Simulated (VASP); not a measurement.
## NaSrLiS2 with PBE: from relaxation to properties

Wanted: the relaxed cell of NaSrLiS2 and its properties. The steps: rough relaxation of the start cell, relaxing cell and atoms (PBE), single point with fields (PBE), bands along the symmetry lines (PBE), density of states (PBE), bands along the symmetry lines (HSE06), dielectric tensor and Born charges (PBE), elastic constants (PBE) and elastic tensor by finite strains (PBE). The cell is invented: it takes the structure of a Materials Project entry for NaLiCdS2 (space group 156 there), with some of its atoms replaced by other elements, volume scaled by an estimate. It may not be a known or stable phase. Left out of this account: 1 further run (vcrelax: its dispersion library returned no energy). The atoms of the start are displaced at random from the sites of a P3m1 cell.

Program: VASP 6.6.1. Level of theory: PBE; plane waves and PAW (Sr_sv, S, Na_pv, Li_sv), in the first sound run; inputs show where later runs differ. Results are calculated unless marked as measured.

## (1) Starting point

Before any relaxation, the start is as follows. Symmetry: P1, No. 1, triclinic system. Conventional cell: a = 4.216 Å, b = 4.216 Å, c = 7.141 Å, α = 90.00°, β = 90.00°, γ = 120.00°. Nearest to Sr lie 4 S at 2.56 to 2.63 Å. Nearest to S lie 3 Sr at 2.61 to 2.63 Å and 1 Li at 2.96 Å and 3 Na at 3.10 to 3.11 Å. Nearest to S lie 3 Li at 2.48 to 2.52 Å and 1 Sr at 2.56 Å and 3 Na at 2.95 to 2.97 Å. Nearest to Na lie 6 S at 2.95 to 3.11 Å. Nearest to Li lie 4 S at 2.48 to 2.96 Å. It derives from NaLiCdS2. it takes the structure of a Materials Project entry for NaLiCdS2 (space group 156 there), with some of its atoms replaced by other elements, volume scaled by an estimate. Farther neighbours and most contacts between anions are not listed.

As a file:

```xyz
5
Lattice="4.2156 0.0000 0.0000 -2.1078 3.6508 0.0000 0.0000 0.0000 7.1407" Properties=species:S:1:pos:R:3 pbc="T T T"
Sr    0.0040   -0.0045    2.7194
S     2.1071    1.2034    1.7453
S     0.0084    0.0053    5.2749
Na   -0.0011    2.4302    6.9550
Li    2.1028    1.2015    4.7090
```

## (2) Rough relaxation of the start cell

The start is only an estimate, so a cheap relaxation brings it near a minimum before any careful run. PBE, the usual starting point, adds the gradient of the density.

Input file INCAR:

```
SYSTEM = NaSrLiS2
PREC = Normal
ENCUT = 650
EDIFF = 1E-05
NELM = 60
ISMEAR = 0
SIGMA = 0.05
LREAL = .FALSE.
ALGO = Fast
GGA = PE
NBANDS = 22
LORBIT = 11
LWAVE = .FALSE.
LCHARG = .FALSE.
KPAR = 2
IBRION = 2
NSW = 40
ISIF = 3
EDIFFG = -0.04
```

Input file POSCAR:

```
NaSrLiS2
1.0
    4.2155560000      0.0000000000      0.0000000000
   -2.1077780000      3.6507780000      0.0000000000
    0.0000000000      0.0000000000      7.1406780000
Sr S Na Li
1 2 1 1
Direct
    0.0003360000     -0.0012190000      0.3808380000
    0.6646690000      0.3296360000      0.2444200000
    0.0027080000      0.0014420000      0.7387060000
    0.3325860000      0.6656790000      0.9739960000
    0.6633820000      0.3291100000      0.6594680000
```

Input file KPOINTS:

```
Automatic mesh
0
Gamma
5 5 3
0 0 0
```

Potentials, in the order of the species: Sr_sv, S, Na_pv and Li_sv (PBE family, release 64).

Launch:

```bash
$ mpirun -np 2 vasp_std
```

The program printed:

```text
[banner, memory and clock lines left out]
running    2 mpi-ranks, on    1 nodes
 distrk:  each k-point on    1 cores,    2 groups
 distr:  one band on    1 cores,    1 groups

 POSCAR found type information on POSCAR SrS NaLi
 POSCAR found :  4 types and       5 ions
 LDA part: xc-table for (Slater+PW92), standard interpolation
 POSCAR, INCAR and KPOINTS ok, starting setup
 FFT: planning ... GRIDC
 FFT: planning ... GRID_SOFT
 FFT: planning ... GRID
 WAVECAR not read
 entering main loop
       N       E                     dE             d eps       ncg     rms          rms(c)
DAV:   1     0.281920343917E+03    0.28192E+03   -0.16757E+04  1672   0.167E+03
DAV:   2     0.124688467529E+02   -0.26945E+03   -0.25311E+03  1744   0.391E+02
DAV:   3    -0.183835318666E+02   -0.30852E+02   -0.30291E+02  2738   0.111E+02
DAV:   4    -0.206216915148E+02   -0.22382E+01   -0.22204E+01  2736   0.257E+01
DAV:   5    -0.207879248537E+02   -0.16623E+00   -0.16621E+00  2556   0.514E+00    0.317E+01
RMM:   6    -0.194383205423E+02    0.13496E+01   -0.22737E+00  1771   0.568E+00    0.193E+01
RMM:   7    -0.194410100010E+02   -0.26895E-02   -0.32029E+00  2075   0.623E+00    0.268E+00
RMM:   8    -0.193407877390E+02    0.10022E+00   -0.41168E-01  1900   0.333E+00    0.733E-01
RMM:   9    -0.193435155781E+02   -0.27278E-02   -0.36826E-02  2316   0.150E+00    0.333E-01
RMM:  10    -0.193453457446E+02   -0.18302E-02   -0.15661E-02  2537   0.887E-01    0.930E-02
RMM:  11    -0.193465275030E+02   -0.11818E-02   -0.10329E-02  2558   0.675E-01    0.111E-01
RMM:  12    -0.193469990961E+02   -0.47159E-03   -0.55835E-03  2451   0.543E-01    0.640E-02
RMM:  13    -0.193474652086E+02   -0.46611E-03   -0.52261E-03  2293   0.476E-01    0.336E-02
RMM:  14    -0.193478291936E+02   -0.36399E-03   -0.40473E-03  2216   0.435E-01    0.170E-02
RMM:  15    -0.193481813156E+02   -0.35212E-03   -0.38321E-03  2126   0.404E-01    0.280E-02
RMM:  16    -0.193484656719E+02   -0.28436E-03   -0.31403E-03  2097   0.379E-01    0.256E-02
RMM:  17    -0.193487344887E+02   -0.26882E-03   -0.29947E-03  2018   0.357E-01    0.345E-02
RMM:  18    -0.193489567051E+02   -0.22222E-03   -0.24920E-03  1999   0.340E-01    0.391E-02
RMM:  19    -0.193491754948E+02   -0.21879E-03   -0.24392E-03  1947   0.323E-01    0.441E-02
RMM:  20    -0.193493522474E+02   -0.17675E-03   -0.20275E-03  1922   0.308E-01    0.460E-02
RMM:  21    -0.193495283688E+02   -0.17612E-03   -0.20002E-03  1878   0.293E-01    0.501E-02
RMM:  22    -0.193496736138E+02   -0.14524E-03   -0.16756E-03  1831   0.281E-01    0.532E-02
RMM:  23    -0.193498210074E+02   -0.14739E-03   -0.16834E-03  1822   0.269E-01    0.579E-02
RMM:  24    -0.193499402166E+02   -0.11921E-03   -0.13994E-03  1757   0.257E-01    0.609E-02
RMM:  25    -0.193500597459E+02   -0.11953E-03   -0.13910E-03  1735   0.247E-01    0.650E-02
RMM:  26    -0.193501620373E+02   -0.10229E-03   -0.12060E-03  1734   0.238E-01    0.686E-02
RMM:  27    -0.193502619092E+02   -0.99872E-04   -0.11778E-03  1706   0.229E-01    0.724E-02
RMM:  28    -0.193503457828E+02   -0.83874E-04   -0.10045E-03  1689   0.221E-01    0.754E-02
RMM:  29    -0.193504298837E+02   -0.84101E-04   -0.10005E-03  1707   0.213E-01    0.789E-02
RMM:  30    -0.193505054958E+02   -0.75612E-04   -0.88763E-04  1785   0.206E-01    0.838E-02
RMM:  31    -0.193505799760E+02   -0.74480E-04   -0.86205E-04  1794   0.200E-01    0.905E-02
RMM:  32    -0.193506417349E+02   -0.61759E-04   -0.76243E-04  1728   0.193E-01    0.927E-02
RMM:  33    -0.193507011838E+02   -0.59449E-04   -0.74233E-04  1658   0.186E-01    0.944E-02
RMM:  34    -0.193507546164E+02   -0.53433E-04   -0.66890E-04  1652   0.181E-01    0.964E-02
RMM:  35    -0.193508051063E+02   -0.50490E-04   -0.63299E-04  1625   0.175E-01    0.986E-02
RMM:  36    -0.193508510702E+02   -0.45964E-04   -0.57742E-04  1642   0.170E-01    0.101E-01
WARNING in EDDRMM: call to ZHEGV failed, returncode =   8  4      6
RMM:  37    -0.193508943941E+02   -0.43324E-04   -0.55159E-04  1629   0.165E-01    0.103E-01
RMM:  38    -0.193509328133E+02   -0.38419E-04   -0.50040E-04  1604   0.160E-01    0.105E-01
RMM:  39    -0.193509693466E+02   -0.36533E-04   -0.47618E-04  1615   0.156E-01    0.107E-01
RMM:  40    -0.193510030827E+02   -0.33736E-04   -0.44359E-04  1614   0.152E-01    0.109E-01
RMM:  41    -0.193510338258E+02   -0.30743E-04   -0.40999E-04  1586   0.147E-01    0.111E-01
RMM:  42    -0.193510629029E+02   -0.29077E-04   -0.38912E-04  1611   0.144E-01    0.112E-01
RMM:  43    -0.193510891189E+02   -0.26216E-04   -0.35740E-04  1591   0.140E-01    0.114E-01
RMM:  44    -0.193511142467E+02   -0.25128E-04   -0.34230E-04  1601   0.137E-01    0.116E-01
RMM:  45    -0.193511372659E+02   -0.23019E-04   -0.31852E-04  1570   0.133E-01    0.117E-01
WARNING in EDDRMM: call to ZHEGV failed, returncode =   6  3      7
RMM:  46    -0.193511581292E+02   -0.20863E-04   -0.29636E-04  1586   0.131E-01    0.119E-01
RMM:  47    -0.193511758733E+02   -0.17744E-04   -0.26292E-04  1565   0.127E-01    0.120E-01
RMM:  48    -0.193511909661E+02   -0.15093E-04   -0.23459E-04  1572   0.125E-01    0.121E-01
RMM:  49    -0.193512059569E+02   -0.14991E-04   -0.23067E-04  1567   0.123E-01    0.123E-01
RMM:  50    -0.193512176709E+02   -0.11714E-04   -0.19631E-04  1556   0.120E-01    0.124E-01
RMM:  51    -0.193512297685E+02   -0.12098E-04   -0.19904E-04  1562   0.118E-01    0.125E-01
RMM:  52    -0.193512404783E+02   -0.10710E-04   -0.17221E-04  1650   0.117E-01    0.127E-01
RMM:  53    -0.193512499047E+02   -0.94264E-05   -0.17525E-04  1547   0.114E-01    0.128E-01
WARNING in EDDRMM: call to ZHEGV failed, returncode =   6  3      7
RMM:  54    -0.193512560922E+02   -0.61875E-05   -0.14756E-04  1534   0.113E-01    0.128E-01
RMM:  55    -0.193512630458E+02   -0.69537E-05   -0.15325E-04  1535   0.111E-01    0.127E-01
RMM:  56    -0.193512847605E+02   -0.21715E-04   -0.14873E-04  1870   0.113E-01    0.140E-01
RMM:  57    -0.193512872112E+02   -0.24506E-05   -0.12291E-04  1581   0.109E-01    0.140E-01
RMM:  58    -0.193512919965E+02   -0.47853E-05   -0.12332E-04  1636   0.108E-01    0.142E-01
RMM:  59    -0.193512965534E+02   -0.45569E-05   -0.11282E-04  1609   0.106E-01    0.145E-01
RMM:  60    -0.193513004248E+02   -0.38714E-05   -0.11660E-04  1561   0.105E-01
|                                                                             |
|           W    W    AA    RRRRR   N    N  II  N    N   GGGG   !!!           |
|           W    W   A  A   R    R  NN   N  II  NN   N  G    G  !!!           |
|           W    W  A    A  R    R  N N  N  II  N N  N  G       !!!           |
|           W WW W  AAAAAA  RRRRR   N  N N  II  N  N N  G  GGG   !            |
[...]
1 F= -.19351300E+02 E0= -.19351300E+02  d E =-.193513E+02
 curvature:   0.00 expect dE= 0.000E+00 dE for cont linesearch  0.000E+00
 trial: gam= 0.00000 g(F)=  0.300E+00 g(S)=  0.106E+01 ort = 0.000E+00 (trialstep = 0.100E+01)
 search vector abs. value=  0.136E+01
 bond charge predicted
       N       E                     dE             d eps       ncg     rms          rms(c)
DAV:   1    -0.237674014803E+02   -0.44161E+01   -0.12495E+02  1942   0.105E+02    0.180E+01
RMM:   2    -0.206484801605E+02    0.31189E+01   -0.73371E+00  1873   0.206E+01    0.919E+00
RMM:   3    -0.200996942399E+02    0.54879E+00   -0.29670E+00  2095   0.117E+01    0.809E+00
RMM:   4    -0.199303581503E+02    0.16934E+00   -0.45679E-01  2231   0.564E+00    0.289E+00
RMM:   5    -0.199184103482E+02    0.11948E-01   -0.28661E-01  2262   0.371E+00    0.597E-01
RMM:   6    -0.199222323097E+02   -0.38220E-02   -0.75870E-02  2636   0.226E+00    0.487E-01
RMM:   7    -0.199266401480E+02   -0.44078E-02   -0.46115E-02  2626   0.141E+00    0.381E-01
RMM:   8    -0.199281868525E+02   -0.15467E-02   -0.18672E-02  2745   0.110E+00    0.186E-01
RMM:   9    -0.199298571334E+02   -0.16703E-02   -0.17026E-02  2689   0.887E-01    0.149E-01
RMM:  10    -0.199310199967E+02   -0.11629E-02   -0.11763E-02  2677   0.803E-01    0.161E-01
RMM:  11    -0.199320584744E+02   -0.10385E-02   -0.10763E-02  2663   0.712E-01    0.172E-01
RMM:  12    -0.199328421403E+02   -0.78367E-03   -0.78007E-03  2630   0.655E-01    0.208E-01
RMM:  13    -0.199333783317E+02   -0.53619E-03   -0.71784E-03  2618   0.602E-01    0.948E-02
RMM:  14    -0.199338579007E+02   -0.47957E-03   -0.56600E-03  2614   0.556E-01    0.468E-02
RMM:  15    -0.199343518603E+02   -0.49396E-03   -0.54917E-03  2588   0.516E-01    0.397E-02
RMM:  16    -0.199347378083E+02   -0.38595E-03   -0.44395E-03  2584   0.484E-01    0.297E-02
RMM:  17    -0.199351301817E+02   -0.39237E-03   -0.44245E-03  2533   0.455E-01    0.288E-02
RMM:  18    -0.199354436191E+02   -0.31344E-03   -0.36312E-03  2532   0.431E-01    0.257E-02
RMM:  19    -0.199357643348E+02   -0.32072E-03   -0.36666E-03  2449   0.406E-01    0.259E-02
RMM:  20    -0.199360246569E+02   -0.26032E-03   -0.30440E-03  2430   0.387E-01    0.253E-02
RMM:  21    -0.199362914344E+02   -0.26678E-03   -0.30937E-03  2365   0.368E-01    0.226E-02
RMM:  22    -0.199365108401E+02   -0.21941E-03   -0.25809E-03  2336   0.352E-01    0.197E-02
RMM:  23    -0.199367361508E+02   -0.22531E-03   -0.26472E-03  2297   0.336E-01    0.223E-02
RMM:  24    -0.199369236362E+02   -0.18749E-03   -0.22165E-03  2273   0.330E-01    0.154E-02
RMM:  25    -0.199371205978E+02   -0.19696E-03   -0.23205E-03  2242   0.312E-01    0.887E-03
RMM:  26    -0.199372788113E+02   -0.15821E-03   -0.18894E-03  2139   0.300E-01    0.718E-03
RMM:  27    -0.199374508089E+02   -0.17200E-03   -0.20185E-03  2086   0.287E-01    0.962E-03
RMM:  28    -0.199375864545E+02   -0.13565E-03   -0.16368E-03  2021   0.277E-01    0.100E-02
RMM:  29    -0.199377356358E+02   -0.14918E-03   -0.17655E-03  2011   0.267E-01    0.121E-02
RMM:  30    -0.199378580141E+02   -0.12238E-03   -0.14788E-03  1978   0.258E-01    0.118E-02
[...]
RMM:  49    -0.199392274469E+02   -0.42477E-04   -0.53190E-04  1736   0.152E-01    0.374E-02
RMM:  50    -0.199392588796E+02   -0.31433E-04   -0.41481E-04  1730   0.149E-01    0.378E-02
RMM:  51    -0.199392968616E+02   -0.37982E-04   -0.47554E-04  1740   0.145E-01    0.393E-02
RMM:  52    -0.199393248205E+02   -0.27959E-04   -0.37181E-04  1711   0.142E-01    0.398E-02
RMM:  53    -0.199393582691E+02   -0.33449E-04   -0.42303E-04  1710   0.139E-01    0.411E-02
RMM:  54    -0.199393833148E+02   -0.25046E-04   -0.33356E-04  1719   0.137E-01    0.415E-02
RMM:  55    -0.199394127726E+02   -0.29458E-04   -0.37650E-04  1683   0.133E-01    0.427E-02
RMM:  56    -0.199394354270E+02   -0.22654E-04   -0.30372E-04  1727   0.131E-01    0.434E-02
RMM:  57    -0.199394618808E+02   -0.26454E-04   -0.33685E-04  1699   0.128E-01    0.452E-02
RMM:  58    -0.199394819493E+02   -0.20068E-04   -0.27281E-04  1697   0.126E-01    0.461E-02
RMM:  59    -0.199395060177E+02   -0.24068E-04   -0.31073E-04  1677   0.123E-01    0.471E-02
RMM:  60    -0.199395236194E+02   -0.17602E-04   -0.24259E-04  1701   0.121E-01
|                                                                             |
|           W    W    AA    RRRRR   N    N  II  N    N   GGGG   !!!           |
|           W    W   A  A   R    R  NN   N  II  NN   N  G    G  !!!           |
|           W    W  A    A  R    R  N N  N  II  N N  N  G       !!!           |
|           W WW W  AAAAAA  RRRRR   N  N N  II  N  N N  G  GGG   !            |
|           WW  WW  A    A  R   R   N   NN  II  N   NN  G    G                |
|           W    W  A    A  R    R  N    N  II  N    N   GGGG   !!!           |
|                                                                             |
|     The electronic self-consistency was not achieved in the given           |
|     number of steps (NELM). The forces and other quantities evaluated       |
|     might not be reliable so examine the results carefully. If you find     |
|     spurious results, we suggest increasing NELM, if you were close to      |
|     convergence or switching to a different ALGO or adjusting the           |
|     density mixing parameters otherwise.                                    |
|                                                                             |

   2 F= -.19939524E+02 E0= -.19939524E+02  d E =-.588223E+00
[... from here on, the cycles between the ionic steps are left out ...]
   3 F= -.19940661E+02 E0= -.19940661E+02  d E =-.589361E+00
   4 F= -.19973081E+02 E0= -.19973081E+02  d E =-.324200E-01
   5 F= -.20003189E+02 E0= -.20003189E+02  d E =-.625283E-01
   6 F= -.20021862E+02 E0= -.20021862E+02  d E =-.186725E-01
   7 F= -.20067199E+02 E0= -.20067199E+02  d E =-.640102E-01
   8 F= -.20113774E+02 E0= -.20113774E+02  d E =-.110585E+00
[...]
WARNING in EDDRMM: call to ZHEGV failed, returncode =   6  3      6
   9 F= -.20117637E+02 E0= -.20117637E+02  d E =-.114448E+00
[...]
WARNING in EDDRMM: call to ZHEGV failed, returncode =   6  3      6
  10 F= -.20145104E+02 E0= -.20145104E+02  d E =-.274675E-01
  11 F= -.20177777E+02 E0= -.20177777E+02  d E =-.601404E-01
  12 F= -.20179262E+02 E0= -.20179262E+02  d E =-.616249E-01
[...]
WARNING in EDDRMM: call to ZHEGV failed, returncode =   8  4      5
  13 F= -.20202297E+02 E0= -.20202297E+02  d E =-.230350E-01
  14 F= -.20210075E+02 E0= -.20210075E+02  d E =-.308131E-01
  15 F= -.20210376E+02 E0= -.20210376E+02  d E =-.311144E-01
  16 F= -.20219487E+02 E0= -.20219487E+02  d E =-.911090E-02
  17 F= -.20222674E+02 E0= -.20222674E+02  d E =-.122979E-01
  18 F= -.20227063E+02 E0= -.20227063E+02  d E =-.438859E-02
[...]
WARNING in EDDRMM: call to ZHEGV failed, returncode =   6  3     10
  19 F= -.20227665E+02 E0= -.20227665E+02  d E =-.499129E-02
  20 F= -.20227715E+02 E0= -.20227715E+02  d E =-.504051E-02
 curvature:  -2.01 expect dE=-0.545E-03 dE for cont linesearch -0.251E-06
 trial: gam= 0.09690 g(F)=  0.222E-03 g(S)=  0.492E-04 ort =-0.244E-04 (trialstep = 0.211E+01)
 search vector abs. value=  0.311E-03
 bond charge predicted
       N       E                     dE             d eps       ncg     rms          rms(c)
DAV:   1    -0.202284269686E+02   -0.71558E-03   -0.10434E-01  2040   0.209E+00    0.239E-01
RMM:   2    -0.202282470125E+02    0.17996E-03   -0.25052E-03  1889   0.355E-01    0.111E-01
RMM:   3    -0.202281595962E+02    0.87416E-04   -0.64694E-04  2281   0.189E-01    0.462E-02
RMM:   4    -0.202281522764E+02    0.73197E-05   -0.16215E-04  2342   0.106E-01    0.221E-02
RMM:   5    -0.202281559239E+02   -0.36475E-05   -0.67700E-05  1991   0.613E-02
  21 F= -.20228156E+02 E0= -.20228156E+02  d E =-.441394E-03
 trial-energy change:   -0.000441  1 .order   -0.000414   -0.000569   -0.000259
 step:   3.8826(harm=  3.8826)  dis= 0.00500  next Energy=   -20.228236 (dE=-0.522E-03)
 reached required accuracy - stopping structural energy minimisation
```

It took 8.2 min on 2 MPI ranks of Intel Xeon 6975P-C (Granite Rapids), shared host; peak memory 0.57 GiB.

Lines that name or quote the potential files are left out of all logs, and their timing lines are given in words.

(Part 1 of 7 ends here.)

[Lines on the potential files, build, host, timing and source positions are cut from VASP's logs without a mark.]

[Logs are printed without paths, hosts, clocks, repeated set-up lines and the standing remarks that a program may print on its own settings, such as how far it seeks lower states.]

[Hosts, paths, dates, database ids (printed as entryN), source tags and the programs' standing remarks are cut or masked in the printed files.]

[A measured line is paired with the nearest computed mode of its activity, which favours agreement.]

[In band tables of VASP the shares of atoms and orbitals are scaled to a sum of 1 inside the atoms' spheres.]
